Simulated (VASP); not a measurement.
Here is the system:

```xyz
2
Lattice="-2.9631 2.9631 1.6139 2.9631 -2.9631 1.6139 2.9631 2.9631 -1.6139" Properties=species:S:1:pos:R:3 pbc="T T T"
Sn     2.9631     0.0000     0.8069
Sn     0.0000     5.9262     0.0000
```

Level of theory: PBE GGA, VASP's PBE PAW potentials (set 64) (plane waves; VASP 6.6.1). Run with 480 eV cut-off, 12×12×12 Γ-centred mesh, first-order Methfessel-Paxton smearing of 0.10 eV, potentials Sn_d.

Each row applies one change to this cell, which was relaxed at other settings and keeps the small stress of the first row; at a fixed cut-off the stress holds a Pulay part, so it need not integrate to ΔE exactly. Stress is in GPa, positive when the cell is compressed.

| change | ΔE (meV/atom) | σxx | σyy | σzz | largest shear component, with its sign (GPa) | largest force (eV/Å) |
|---|---|---|---|---|---|---|
| none | 0.0 | 0.03 | 0.03 | 0.05 | 0.00 | 0.000 |
| atom 1 (Sn) moved by -0.100 Å along x | 8.2 | 0.61 | -0.05 | 0.09 | 0.54 | 0.337 |
| uniaxial strain of +3.0 % along x | 6.6 | -2.61 | -0.39 | -0.79 | 0.00 | 0.072 |
| uniaxial strain of -2.0 % along x | 4.2 | 2.40 | 0.51 | 0.38 | 0.00 | 0.066 |
| atom 1 (Sn) moved by -0.025 Å along x | 0.5 | 0.06 | 0.02 | 0.05 | 0.14 | 0.080 |
| isotropic strain of -4.0 % | 73.4 | 8.28 | 8.28 | 7.40 | 0.00 | 0.000 |
| biaxial strain of -1.0 % in the xy plane | 2.5 | 1.33 | 1.33 | 0.59 | 0.00 | 0.000 |
| uniaxial strain of +1.0 % along y | 0.6 | -0.21 | -0.83 | -0.29 | 0.00 | 0.028 |

Failed runs are left out, and for metals the shear rows, which the mesh's noise covers.

The compound is Sn in the beta structure.
